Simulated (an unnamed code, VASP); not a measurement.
# TiO2 (amorphous TiO2 at 3.44 g/cm^3) in two plane-wave programs, part 2 of 3

One calculation is typed for both programs; each brings its own data sets. How far apart do they land? Of the first pair: The cell is taken from a series of runs on this material, whose earlier steps may have relaxed, scaled, displaced or heated it; both programs get it as it stands.

VASP 6.6.1 and the unnamed code.

So far. Step 2 (VASP: single point, PBE, pair 1): The run ends at a pressure of 10.68 GPa, with forces up to 2.5 eV/Å.

## Step 5: unnamed code: single point, PBE, pair 2

Level of this step: the unnamed code beside VASP: Kohn-Sham DFT, plane waves, PBE (unnamed code).

With cell and atoms fixed, the geometry can't cause a difference; cores, projectors, grids and the points listed under the comparison can.

The cell is taken from a series of runs on this material, whose earlier steps may have relaxed, scaled, displaced or heated it; both programs get it as it stands.

File input.yaml:

```yaml
crystal:
  lattice:
    - [10.2552, 0.0, 0.0]
    - [0.0, 10.2552, 0.0]
    - [0.0, 0.0, 10.2552]
  atoms:
    - { symbol: Ti, position: [0.26807, 0.25323, 0.19811] }
    - { symbol: Ti, position: [0.55899, 0.07118, 0.45672] }
    - { symbol: Ti, position: [0.1289, 0.71623, 0.20869] }
    - { symbol: Ti, position: [0.12668, 0.976, 0.86302] }
    - { symbol: Ti, position: [0.83764, 0.18185, 0.14799] }
    - { symbol: Ti, position: [0.30899, 0.70851, 0.46079] }
    - { symbol: Ti, position: [0.82295, 0.43991, 0.35597] }
    - { symbol: Ti, position: [0.11325, 0.44083, 0.45243] }
    - { symbol: Ti, position: [0.7241, 0.08275, 0.81728] }
    - { symbol: Ti, position: [0.39859, 0.19085, 0.91334] }
    - { symbol: Ti, position: [0.64378, 0.38557, 0.98578] }
    - { symbol: Ti, position: [0.38366, 0.97034, 0.17758] }
    - { symbol: Ti, position: [0.90593, 0.91709, 0.03251] }
    - { symbol: Ti, position: [0.05905, 0.39383, 0.97862] }
    - { symbol: Ti, position: [0.89603, 0.76326, 0.70749] }
    - { symbol: Ti, position: [0.88245, 0.90419, 0.38082] }
    - { symbol: Ti, position: [0.15101, 0.23803, 0.67665] }
    - { symbol: Ti, position: [0.61782, 0.69649, 0.39393] }
    - { symbol: Ti, position: [0.86588, 0.19065, 0.5152] }
    - { symbol: Ti, position: [0.72493, 0.45092, 0.69435] }
    - { symbol: Ti, position: [0.85158, 0.62503, 0.0575] }
    - { symbol: Ti, position: [0.56413, 0.842, 0.69124] }
    - { symbol: Ti, position: [0.37002, 0.45365, 0.6889] }
    - { symbol: Ti, position: [0.33587, 0.50046, 0.04307] }
    - { symbol: Ti, position: [0.17145, 0.0322, 0.43379] }
    - { symbol: Ti, position: [0.2113, 0.67659, 0.76991] }
    - { symbol: Ti, position: [0.57076, 0.74078, 0.00296] }
    - { symbol: Ti, position: [0.49207, 0.40572, 0.3705] }
    - { symbol: O, position: [0.54912, 0.46792, 0.69869] }
    - { symbol: O, position: [0.95323, 0.51693, 0.44341] }
    - { symbol: O, position: [0.19825, 0.44249, 0.61065] }
    - { symbol: O, position: [0.33525, 0.28751, 0.74876] }
    - { symbol: O, position: [0.02241, 0.28793, 0.54963] }
    - { symbol: O, position: [0.5106, 0.75639, 0.84032] }
    - { symbol: O, position: [0.25319, 0.82898, 0.1806] }
    - { symbol: O, position: [0.2452, 0.14949, 0.53343] }
    - { symbol: O, position: [0.6881, 0.27814, 0.12045] }
    - { symbol: O, position: [0.9865, 0.75465, 0.09212] }
    - { symbol: O, position: [0.94941, 0.53477, 0.9448] }
    - { symbol: O, position: [0.44321, 0.62831, 0.07727] }
    - { symbol: O, position: [0.07317, 0.32725, 0.82319] }
    - { symbol: O, position: [0.39327, 0.39122, 0.21815] }
    - { symbol: O, position: [0.7406, 0.34595, 0.84061] }
    - { symbol: O, position: [0.50311, 0.98572, 0.60547] }
    - { symbol: O, position: [0.39939, 0.1385, 0.10104] }
    - { symbol: O, position: [0.71254, 0.91, 0.76022] }
    - { symbol: O, position: [0.40084, 0.48439, 0.4901] }
    - { symbol: O, position: [0.50136, 0.88692, 0.07638] }
    - { symbol: O, position: [0.79402, 0.61169, 0.72143] }
    - { symbol: O, position: [0.85698, 0.2667, 0.3222] }
    - { symbol: O, position: [0.2459, 0.87122, 0.47529] }
    - { symbol: O, position: [0.4493, 0.72156, 0.35066] }
    - { symbol: O, position: [0.7536, 0.78894, 0.01927] }
    - { symbol: O, position: [0.5202, 0.24525, 0.43209] }
    - { symbol: O, position: [0.76857, 0.36437, 0.53914] }
    - { symbol: O, position: [0.963, 0.27765, 0.07421] }
    - { symbol: O, position: [0.28867, 0.06512, 0.87679] }
    - { symbol: O, position: [0.86301, 0.52884, 0.20425] }
    - { symbol: O, position: [0.48321, 0.98868, 0.32258] }
    - { symbol: O, position: [0.33701, 0.67643, 0.64044] }
    - { symbol: O, position: [0.21935, 0.81859, 0.86344] }
    - { symbol: O, position: [0.23073, 0.08179, 0.26879] }
    - { symbol: O, position: [0.86612, 0.00521, 0.19957] }
    - { symbol: O, position: [0.18528, 0.61312, 0.37008] }
    - { symbol: O, position: [0.05497, 0.68215, 0.69132] }
    - { symbol: O, position: [0.80645, 0.07817, 0.97394] }
    - { symbol: O, position: [0.64538, 0.51373, 0.35666] }
    - { symbol: O, position: [0.46861, 0.37274, 0.96315] }
    - { symbol: O, position: [0.73431, 0.06129, 0.44161] }
    - { symbol: O, position: [0.87851, 0.83495, 0.55185] }
    - { symbol: O, position: [0.08188, 0.08242, 0.72366] }
    - { symbol: O, position: [0.15845, 0.33562, 0.31647] }
    - { symbol: O, position: [0.17269, 0.55674, 0.0981] }
    - { symbol: O, position: [0.73686, 0.79684, 0.32216] }
    - { symbol: O, position: [0.61412, 0.72839, 0.56624] }
    - { symbol: O, position: [0.81319, 0.14765, 0.67739] }
    - { symbol: O, position: [0.95208, 0.87535, 0.84777] }
    - { symbol: O, position: [0.02184, 0.81941, 0.32642] }
    - { symbol: O, position: [0.0637, 0.00776, 0.02325] }
    - { symbol: O, position: [0.98852, 0.05549, 0.44597] }
    - { symbol: O, position: [0.67602, 0.55853, 0.01377] }
    - { symbol: O, position: [0.55791, 0.13457, 0.85564] }
    - { symbol: O, position: [0.28952, 0.53025, 0.85389] }
    - { symbol: O, position: [0.22889, 0.31435, 0.03464] }
kpoints:
  mp_grid: { grid: [1, 1, 1] }
hamiltonian:
  xc: pbe
scf:
  occupations: { method: fermi_dirac, width: 0.025 }
output:
  forces: true
  stress: true
  populations: true
  dos:
    method: { smearing: { sigma: 0.08 } }
    de: 0.05
    projected: { site_lists: { O: [O], Ti: [Ti] } }
  eigenvalues: true
  write_density: true
  write_potential: true
  volumetric_format: npy
```

Launch:

```sh
dft run input.yaml --threads 4 --pin off --max-ram 8192MiB --backend cpu --events-out ev --progress --plain --runs-dir out
```

Numbers of over 12 decimals in the logs are rounded to 6 here.

What it wrote:

```text
[...]
Crystal: 84 atoms, lattice volume = 1078.530 Å³
Basis set: ecut = 420 eV, 21079 PW (Γ), exchange–correlation on 144×144×144 points (8 copies of the dense FFT grid, shifted against one another)
Bands: 420, of which v1, the nominal top of the filled ones, is band 336 counted from 1 (335 counted from 0)
Symmetry: 1 space group operations
[...]
k-points: 1
[...]
--- Löwdin populations: 84 sites ---
  site symbol       q [e]
     0     Ti     10.6579
     1     Ti     10.6772
     2     Ti     10.6500
     3     Ti     10.6771
     4     Ti     10.6314
     5     Ti     10.6975
     6     Ti     10.7021
     7     Ti     10.6584
[...]
80      O      6.6840
    81      O      6.5980
    82      O      6.6884
    83      O      6.6711
  spilling = 0.003417 (of n_electrons = 672.000000)
[key lines of the parts left out:]
SCF converged after 12 iterations
Free energy (F): -101874.534129 eV
Fermi energy:    7.192413 eV
P = ⅓ Tr σ = 1.3935 GPa (13.935 kbar)
```

The job ended after 24 s (4 threads of Arm Neoverse V1, shared host; peak memory 1.5 GiB).

## Step 6: VASP: single point, PBE, pair 2

The same cell, functional, mesh and smearing now go to VASP, with its own data sets.

File INCAR:

```
SYSTEM = TiO2
PREC = Accurate
ENCUT = 600
EDIFF = 1E-06
NELM = 120
ISMEAR = -1
SIGMA = 0.025
LREAL = Auto
ALGO = Normal
GGA = PE
NBANDS = 400
LASPH = .TRUE.
LORBIT = 11
LWAVE = .FALSE.
LCHARG = .FALSE.
ISIF = 2
GGA_COMPAT = .FALSE.
EFERMI = MIDGAP
NCORE = 2
```

File POSCAR:

```
TiO2
1.0
   10.2552000000      0.0000000000      0.0000000000
    0.0000000000     10.2552000000      0.0000000000
    0.0000000000      0.0000000000     10.2552000000
Ti O
28 56
Direct
    0.2680700000      0.2532300000      0.1981100000
    0.5589900000      0.0711800000      0.4567200000
    0.1289000000      0.7162300000      0.2086900000
    0.1266800000      0.9760000000      0.8630200000
    0.8376400000      0.1818500000      0.1479900000
    0.3089900000      0.7085100000      0.4607900000
    0.8229500000      0.4399100000      0.3559700000
    0.1132500000      0.4408300000      0.4524300000
    0.7241000000      0.0827500000      0.8172800000
    0.3985900000      0.1908500000      0.9133400000
    0.6437800000      0.3855700000      0.9857800000
    0.3836600000      0.9703400000      0.1775800000
    0.9059300000      0.9170900000      0.0325100000
    0.0590500000      0.3938300000      0.9786200000
    0.8960300000      0.7632600000      0.7074900000
    0.8824500000      0.9041900000      0.3808200000
    0.1510100000      0.2380300000      0.6766500000
    0.6178200000      0.6964900000      0.3939300000
    0.8658800000      0.1906500000      0.5152000000
    0.7249300000      0.4509200000      0.6943500000
    0.8515800000      0.6250300000      0.0575000000
    0.5641300000      0.8420000000      0.6912400000
    0.3700200000      0.4536500000      0.6889000000
    0.3358700000      0.5004600000      0.0430700000
    0.1714500000      0.0322000000      0.4337900000
    0.2113000000      0.6765900000      0.7699100000
    0.5707600000      0.7407800000      0.0029600000
    0.4920700000      0.4057200000      0.3705000000
    0.5491200000      0.4679200000      0.6986900000
    0.9532300000      0.5169300000      0.4434100000
    0.1982500000      0.4424900000      0.6106500000
    0.3352500000      0.2875100000      0.7487600000
    0.0224100000      0.2879300000      0.5496300000
    0.5106000000      0.7563900000      0.8403200000
    0.2531900000      0.8289800000      0.1806000000
    0.2452000000      0.1494900000      0.5334300000
    0.6881000000      0.2781400000      0.1204500000
    0.9865000000      0.7546500000      0.0921200000
    0.9494100000      0.5347700000      0.9448000000
    0.4432100000      0.6283100000      0.0772700000
    0.0731700000      0.3272500000      0.8231900000
    0.3932700000      0.3912200000      0.2181500000
    0.7406000000      0.3459500000      0.8406100000
    0.5031100000      0.9857200000      0.6054700000
    0.3993900000      0.1385000000      0.1010400000
    0.7125400000      0.9100000000      0.7602200000
    0.4008400000      0.4843900000      0.4901000000
    0.5013600000      0.8869200000      0.0763800000
    0.7940200000      0.6116900000      0.7214300000
    0.8569800000      0.2667000000      0.3222000000
    0.2459000000      0.8712200000      0.4752900000
    0.4493000000      0.7215600000      0.3506600000
    0.7536000000      0.7889400000      0.0192700000
    0.5202000000      0.2452500000      0.4320900000
    0.7685700000      0.3643700000      0.5391400000
    0.9630000000      0.2776500000      0.0742100000
    0.2886700000      0.0651200000      0.8767900000
    0.8630100000      0.5288400000      0.2042500000
    0.4832100000      0.9886800000      0.3225800000
    0.3370100000      0.6764300000      0.6404400000
    0.2193500000      0.8185900000      0.8634400000
    0.2307300000      0.0817900000      0.2687900000
    0.8661200000      0.0052100000      0.1995700000
    0.1852800000      0.6131200000      0.3700800000
    0.0549700000      0.6821500000      0.6913200000
    0.8064500000      0.0781700000      0.9739400000
    0.6453800000      0.5137300000      0.3566600000
    0.4686100000      0.3727400000      0.9631500000
    0.7343100000      0.0612900000      0.4416100000
    0.8785100000      0.8349500000      0.5518500000
    0.0818800000      0.0824200000      0.7236600000
    0.1584500000      0.3356200000      0.3164700000
    0.1726900000      0.5567400000      0.0981000000
    0.7368600000      0.7968400000      0.3221600000
    0.6141200000      0.7283900000      0.5662400000
    0.8131900000      0.1476500000      0.6773900000
    0.9520800000      0.8753500000      0.8477700000
    0.0218400000      0.8194100000      0.3264200000
    0.0637000000      0.0077600000      0.0232500000
    0.9885200000      0.0554900000      0.4459700000
    0.6760200000      0.5585300000      0.0137700000
    0.5579100000      0.1345700000      0.8556400000
    0.2895200000      0.5302500000      0.8538900000
    0.2288900000      0.3143500000      0.0346400000
```

File KPOINTS:

```
Automatic mesh
0
Gamma
1 1 1
0 0 0
```

PAW data sets: Ti_sv and O (PBE family, release 64).

Launch:

```sh
mpirun -np 8 vasp_gam
```

What it wrote:

```text
[... set-up lines as in an earlier step ...]
 entering main loop
       N       E                     dE             d eps       ncg     rms          rms(c)
DAV:   1     0.142709109451E+05    0.14271E+05   -0.39849E+05   800   0.232E+03
DAV:   2     0.274152322247E+04   -0.11529E+05   -0.11114E+05   800   0.707E+02
DAV:   3    -0.505977786804E+03   -0.32475E+04   -0.30771E+04   984   0.308E+02
DAV:   4    -0.939795400492E+03   -0.43382E+03   -0.43180E+03  1072   0.119E+02
[...]
DAV:  19    -0.743536763682E+03   -0.10548E-04   -0.19804E-05  1112   0.105E-02    0.824E-03
DAV:  20    -0.743536765676E+03   -0.19934E-05   -0.38547E-06   752   0.621E-03    0.532E-03
DAV:  21    -0.743536765557E+03    0.11914E-06   -0.30947E-06   624   0.416E-03
   1 F= -.74353677E+03 E0= -.74353677E+03  d E =0.000000E+00
```

Parts of OUTCAR (step 6):

```text
  FREE ENERGIE OF THE ION-ELECTRON SYSTEM (eV)
  ---------------------------------------------------
  free  energy   TOTEN  =      -743.5367655565 eV

  energy  without entropy=     -743.5367655565  energy(sigma->0) =     -743.53676556
```

The run ends at a pressure of 1.80 GPa, with forces up to 0.13 eV/Å.

## Step 7: Differences

What differs besides the data sets and the points named for the pairs above, as far as they apply: the cutoff is 420 eV in the unnamed code and 600 eV in VASP (PREC = Accurate, projectors in real space). Total energies have different zeros and are not compared.

Both answers:

```
              quantity  unnamed  VASP  difference
        pressure (GPa)    1.39   1.80       -0.40
gap on the k mesh (eV)   2.769  2.747      +0.022
```

Forces on 9 of the 84 atoms, those with the largest forces and the largest differences (eV/Å; atoms numbered as in POSCAR):

```
atom         unnamed x, y, z            VASP x, y, z
 Ti3   -0.008, 0.000, -0.013   -0.060, -0.095, 0.008
Ti14  -0.001, -0.004, -0.001     0.052, 0.052, 0.087
Ti16   -0.009, 0.015, -0.006   -0.091, 0.092, -0.009
Ti17    -0.008, 0.040, 0.007     0.038, 0.101, 0.005
 O36  -0.011, -0.013, -0.019     0.057, 0.060, 0.033
 O41   0.010, -0.013, -0.010   0.007, -0.050, -0.099
 O47    0.039, 0.007, -0.009    -0.029, 0.067, 0.065
 O57   -0.025, -0.019, 0.001  -0.071, -0.087, -0.021
 O79   -0.001, -0.011, 0.009     0.033, 0.049, 0.099
```

The forces differ by 38 meV/Å r.m.s., where the r.m.s. force is 0.010 eV/Å in the unnamed code and 0.039 eV/Å in VASP: the atoms lie near their places of rest in the unnamed code, so a percentage would say little (all taken over all components). A gap on the mesh is an upper bound, since the band edges may lie between its points.

## Step 8: unnamed code: relaxation, PBE

The two programs are compared at the cell with which this relaxation starts, whose forces are those of its first step.

The structure compared here is the start of the unnamed-code relaxation; VASP solves that cell, so the two are compared at the walk's first step.

File input.yaml:

```yaml
crystal:
  lattice:
    - [10.2552, 0.0, 0.0]
    - [0.0, 10.2552, 0.0]
    - [0.0, 0.0, 10.2552]
  atoms:
    - { symbol: Ti, position: [0.25369, 0.26994, 0.2127] }
    - { symbol: Ti, position: [0.55792, 0.05122, 0.45016] }
    - { symbol: Ti, position: [0.12732, 0.74935, 0.1832] }
    - { symbol: Ti, position: [0.14682, 0.97852, 0.85932] }
    - { symbol: Ti, position: [0.83006, 0.17564, 0.16675] }
    - { symbol: Ti, position: [0.30838, 0.74779, 0.46241] }
    - { symbol: Ti, position: [0.82357, 0.45063, 0.36795] }
    - { symbol: Ti, position: [0.1237, 0.47751, 0.45792] }
    - { symbol: Ti, position: [0.71602, 0.09073, 0.80766] }
    - { symbol: Ti, position: [0.40099, 0.19921, 0.9124] }
    - { symbol: Ti, position: [0.64171, 0.37678, 0.98483] }
    - { symbol: Ti, position: [0.38763, 0.98012, 0.15833] }
    - { symbol: Ti, position: [0.89194, 0.91266, 0.01216] }
    - { symbol: Ti, position: [0.04468, 0.35905, 0.97853] }
    - { symbol: Ti, position: [0.91124, 0.74868, 0.6931] }
    - { symbol: Ti, position: [0.87362, 0.89437, 0.37179] }
    - { symbol: Ti, position: [0.14196, 0.2371, 0.67284] }
    - { symbol: Ti, position: [0.61479, 0.68351, 0.38663] }
    - { symbol: Ti, position: [0.86246, 0.1708, 0.50489] }
    - { symbol: Ti, position: [0.72705, 0.46094, 0.70615] }
    - { symbol: Ti, position: [0.8576, 0.61661, 0.05621] }
    - { symbol: Ti, position: [0.56142, 0.81544, 0.68462] }
    - { symbol: Ti, position: [0.38205, 0.44026, 0.68221] }
    - { symbol: Ti, position: [0.33489, 0.51259, 0.03447] }
    - { symbol: Ti, position: [0.16207, 0.04985, 0.43585] }
    - { symbol: Ti, position: [0.22335, 0.67755, 0.76721] }
    - { symbol: Ti, position: [0.57114, 0.74592, 0.00297] }
    - { symbol: Ti, position: [0.51324, 0.38136, 0.38296] }
    - { symbol: O, position: [0.55165, 0.46316, 0.73289] }
    - { symbol: O, position: [0.95817, 0.52141, 0.4497] }
    - { symbol: O, position: [0.20189, 0.43741, 0.61417] }
    - { symbol: O, position: [0.34283, 0.28901, 0.76345] }
    - { symbol: O, position: [0.99996, 0.27054, 0.56279] }
    - { symbol: O, position: [0.52422, 0.73922, 0.83501] }
    - { symbol: O, position: [0.25865, 0.86426, 0.17659] }
    - { symbol: O, position: [0.23887, 0.17213, 0.53555] }
    - { symbol: O, position: [0.69039, 0.27053, 0.11425] }
    - { symbol: O, position: [0.98004, 0.75066, 0.07689] }
    - { symbol: O, position: [0.96967, 0.51212, 0.96578] }
    - { symbol: O, position: [0.46456, 0.62539, 0.07553] }
    - { symbol: O, position: [0.07891, 0.29163, 0.82757] }
    - { symbol: O, position: [0.40062, 0.36274, 0.25449] }
    - { symbol: O, position: [0.75056, 0.35148, 0.84563] }
    - { symbol: O, position: [0.50195, 0.94113, 0.57241] }
    - { symbol: O, position: [0.37393, 0.14725, 0.09135] }
    - { symbol: O, position: [0.67587, 0.92736, 0.75596] }
    - { symbol: O, position: [0.42934, 0.45454, 0.5121] }
    - { symbol: O, position: [0.50383, 0.89716, 0.05853] }
    - { symbol: O, position: [0.80748, 0.6128, 0.73284] }
    - { symbol: O, position: [0.83371, 0.2674, 0.33851] }
    - { symbol: O, position: [0.23418, 0.89981, 0.47413] }
    - { symbol: O, position: [0.45142, 0.72844, 0.36754] }
    - { symbol: O, position: [0.74784, 0.78123, 0.02361] }
    - { symbol: O, position: [0.54944, 0.22419, 0.44405] }
    - { symbol: O, position: [0.74922, 0.40939, 0.54099] }
    - { symbol: O, position: [0.95963, 0.26281, 0.0925] }
    - { symbol: O, position: [0.29476, 0.06666, 0.87454] }
    - { symbol: O, position: [0.861, 0.52852, 0.21179] }
    - { symbol: O, position: [0.47687, 0.00876, 0.30522] }
    - { symbol: O, position: [0.33653, 0.69798, 0.63174] }
    - { symbol: O, position: [0.21313, 0.81827, 0.85927] }
    - { symbol: O, position: [0.21158, 0.11499, 0.28075] }
    - { symbol: O, position: [0.85393, 0.00283, 0.1951] }
    - { symbol: O, position: [0.20388, 0.6243, 0.403] }
    - { symbol: O, position: [0.07181, 0.67833, 0.68799] }
    - { symbol: O, position: [0.80264, 0.06236, 0.95578] }
    - { symbol: O, position: [0.63647, 0.50884, 0.34455] }
    - { symbol: O, position: [0.4642, 0.37548, 0.98269] }
    - { symbol: O, position: [0.73368, 0.03299, 0.43216] }
    - { symbol: O, position: [0.88012, 0.82832, 0.54412] }
    - { symbol: O, position: [0.09495, 0.0575, 0.7127] }
    - { symbol: O, position: [0.1508, 0.36495, 0.32611] }
    - { symbol: O, position: [0.20573, 0.60733, 0.11459] }
    - { symbol: O, position: [0.73959, 0.77846, 0.32152] }
    - { symbol: O, position: [0.61889, 0.70501, 0.55995] }
    - { symbol: O, position: [0.77955, 0.15025, 0.65801] }
    - { symbol: O, position: [0.931, 0.85253, 0.83426] }
    - { symbol: O, position: [0.02356, 0.81796, 0.30886] }
    - { symbol: O, position: [0.05382, 0.99677, 0.00317] }
    - { symbol: O, position: [0.98497, 0.05141, 0.43407] }
    - { symbol: O, position: [0.69979, 0.54059, 0.00829] }
    - { symbol: O, position: [0.56512, 0.16166, 0.86366] }
    - { symbol: O, position: [0.29408, 0.545, 0.85442] }
    - { symbol: O, position: [0.21094, 0.35577, 0.05521] }
kpoints:
  mp_grid: { grid: [1, 1, 1] }
hamiltonian:
  xc: pbe
scf:
  occupations: { method: fermi_dirac, width: 0.025 }
output:
  forces: true
relax:
  f_tol: 0.04
  max_steps: 250
```

Launch:

```sh
dft run input.yaml --threads 4 --pin off --max-ram 8192MiB --backend cpu --events-out ev --progress --plain --runs-dir out
```

What it wrote:

```text
[...]
Crystal: 84 atoms, lattice volume = 1078.530 Å³
Basis set: ecut = 420 eV, 21079 PW (Γ), exchange–correlation on 144×144×144 points (8 copies of the dense FFT grid, shifted against one another)
Bands: 420, of which v1, the nominal top of the filled ones, is band 336 counted from 1 (335 counted from 0)
Symmetry: 1 space group operations
[...]
k-points: 1
[...]
- { symbol: O, position: [0.953226, 0.516934, 0.443407] }
    - { symbol: O, position: [0.198251, 0.442486, 0.610655] }
    - { symbol: O, position: [0.335248, 0.287515, 0.748755] }
    - { symbol: O, position: [1.022412, 0.287934, 0.549630] }
    - { symbol: O, position: [0.510602, 0.756389, 0.840325] }
    - { symbol: O, position: [0.253187, 0.828975, 0.180597] }
    - { symbol: O, position: [0.245203, 0.149493, 0.533429] }
[...]
- { symbol: O, position: [0.676019, 0.558530, 0.013766] }
    - { symbol: O, position: [0.557915, 0.134575, 0.855639] }
    - { symbol: O, position: [0.289522, 0.530254, 0.853888] }
    - { symbol: O, position: [0.228893, 0.314348, 0.034644] }
```

The job ended after 2.9 min (4 threads of Arm Neoverse V1, shared host; peak memory 1.5 GiB).

(Continued in part 3 of 3.)

[Lines on the potential files, build, host, timing and source positions are cut from VASP's logs without a mark.]

[Logs are printed without paths, hosts, clocks, repeated set-up lines and the standing remarks that a program may print on its own settings, such as how far it seeks lower states.]

[Hosts, paths, dates, database ids (printed as entryN), source tags and the programs' standing remarks are cut or masked in the printed files.]

[VASP runs that did not converge can be left out without a line of their own.]
